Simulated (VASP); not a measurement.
Computed with PBE GGA, VASP's PBE PAW potentials (set 64) (plane waves; VASP).

VASP input:

File POSCAR:
```
K2S
1.0
  0.0000000000   3.7341679195   3.7341679195
  3.7341679195   0.0000000000   3.7341679195
  3.7341679195   3.7341679195   0.0000000000
K S
2 1
Cart
  5.6012518793   5.6012518793   5.6012518793
  1.8670839597   1.8670839597   1.8670839597
  0.0000000000   0.0000000000   0.0000000000
```

KPOINTS:
```
Automatic mesh
0
Gamma
5 5 5
0 0 0
```

### INCAR
```
! general
SYSTEM  =  K2S
PREC    =  Accurate
ENCUT   =  400
LREAL   =  .FALSE.
LASPH   =  .TRUE.

! electronic loop
EDIFF   =  1E-6
NELM    =  100
ALGO    =  Normal

! smearing
ISMEAR  =  0
SIGMA   =  0.05

! functional
GGA     =  PE

! ions
IBRION  =  2
NSW     =  60
ISIF    =  3
EDIFFG  =  -0.02

! output
LWAVE   =  .FALSE.
LCHARG  =  .FALSE.
```

POTCAR, in this order: K_sv S (PBE.64 set). Program: vasp_std.

What VASP printed:

**OSZICAR**
```
       N       E                     dE             d eps       ncg     rms          rms(c)
DAV:   1     0.131762108383E+03    0.13176E+03   -0.98042E+03   320   0.106E+03
DAV:   2    -0.169786665490E+01   -0.13346E+03   -0.13276E+03   384   0.307E+02
DAV:   3    -0.106905705149E+02   -0.89927E+01   -0.89769E+01   600   0.612E+01
DAV:   4    -0.108667740379E+02   -0.17620E+00   -0.17618E+00   456   0.812E+00
DAV:   5    -0.108740758386E+02   -0.73018E-02   -0.73017E-02   536   0.109E+00    0.516E+00
DAV:   6    -0.948451161876E+01    0.13896E+01   -0.42678E+00   400   0.862E+00    0.458E+00
DAV:   7    -0.940389588286E+01    0.80616E-01   -0.10882E+00   416   0.378E+00    0.357E+00
DAV:   8    -0.941965794498E+01   -0.15762E-01   -0.21328E-01   376   0.200E+00    0.539E-01
DAV:   9    -0.941502146422E+01    0.46365E-02   -0.63188E-02   424   0.870E-01    0.523E-01
DAV:  10    -0.942037775136E+01   -0.53563E-02   -0.76268E-03   336   0.401E-01    0.882E-02
DAV:  11    -0.942062195073E+01   -0.24420E-03   -0.23330E-03   448   0.168E-01    0.396E-02
DAV:  12    -0.942088559092E+01   -0.26364E-03   -0.91150E-04   360   0.112E-01    0.512E-02
DAV:  13    -0.942087936450E+01    0.62264E-05   -0.47048E-05   424   0.249E-02    0.213E-02
DAV:  14    -0.942087743046E+01    0.19340E-05   -0.23232E-05   296   0.148E-02    0.294E-03
DAV:  15    -0.942087742254E+01    0.79178E-08   -0.74275E-07   344   0.471E-03
   1 F= -.94208774E+01 E0= -.94208774E+01  d E =-.942088E+01
```

### OUTCAR
```
------------------------ aborting loop because EDIFF is reached ----------------------------------------
  FORCE on cell =-STRESS in cart. coord.  units (eV):
  Direction    XX          YY          ZZ          XY          YZ          ZX
  --------------------------------------------------------------------------------------
  Total        0.0019757      0.0019757      0.0019757     -0.0000000      0.0000000      0.0000000
  in kB        0.0303959      0.0303959      0.0303959     -0.0000000      0.0000000      0.0000000
  external PRESSURE =       0.0303959 kB  Pullay stress =       0.0000000 kB
  volume of cell :      104.14
      direct lattice vectors                 reciprocal lattice vectors
     0.000000000  3.734167919  3.734167919    -0.133898638  0.133898638  0.133898638
     3.734167919  0.000000000  3.734167919     0.133898638 -0.133898638  0.133898638
     3.734167919  3.734167919  0.000000000     0.133898638  0.133898638 -0.133898638
  FREE ENERGIE OF THE ION-ELECTRON SYSTEM (eV)
  ---------------------------------------------------
  free  energy   TOTEN  =        -9.4208774225 eV

  energy  without entropy=       -9.4208774225  energy(sigma->0) =       -9.42087742

 reached required accuracy - stopping structural energy minimisation
```
(Selected blocks of OUTCAR.)

**OUTCAR**
```
 val. band max:       -0.4383709852   @ k =  -0.4000   0.4000   0.0000

 cond. band min:       1.8840209350   @ k =   0.0000   0.0000   0.0000


 Fermi energy:        -0.2016593122

 k-point     1 :       0.0000    0.0000    0.0000
  band No.  band energies     occupation
      1     -29.7002      2.00000
      2     -29.6260      2.00000
      3     -13.2857      2.00000
      4     -13.2857      2.00000
      5     -13.2857      2.00000
      6     -13.0646      2.00000
      7     -13.0646      2.00000
      8     -13.0646      2.00000
      9     -10.0251      2.00000
     10      -0.6035      2.00000
     11      -0.6035      2.00000
     12      -0.6035      2.00000
     13       1.8840      0.00000
     14       5.0275      0.00000
     15       5.0275      0.00000
     16       6.9534      0.00000

 k-point     2 :       0.2000    0.0000    0.0000
  band No.  band energies     occupation
      1     -29.6928      2.00000
      2     -29.6328      2.00000
      3     -13.2775      2.00000
      4     -13.2671      2.00000
      5     -13.2671      2.00000
      6     -13.1163      2.00000
      7     -13.0881      2.00000
      8     -13.0881      2.00000
      9      -9.9603      2.00000
     10      -0.8297      2.00000
     11      -0.5634      2.00000
     12      -0.5634      2.00000
     13       2.6135      0.00000
     14       5.0823      0.00000
     15       5.0823      0.00000
     16       6.2343      0.00000

 k-point     3 :       0.4000    0.0000    0.0000
  band No.  band energies     occupation
      1     -29.6738      2.00000
      2     -29.6509      2.00000
      3     -13.2697      2.00000
      4     -13.2160      2.00000
      5     -13.2160      2.00000
      6     -13.1897      2.00000
      7     -13.1472      2.00000
      8     -13.1472      2.00000
      9      -9.8625      2.00000
     10      -1.0161      2.00000
     11      -0.4982      2.00000
     12      -0.4982      2.00000
     13       3.7960      0.00000
...
```

The structure comes from a computed database's K2S entry (Fm-3m); how it stands against other phases isn't given here. It was relaxed first. The start is the result of an earlier pass.
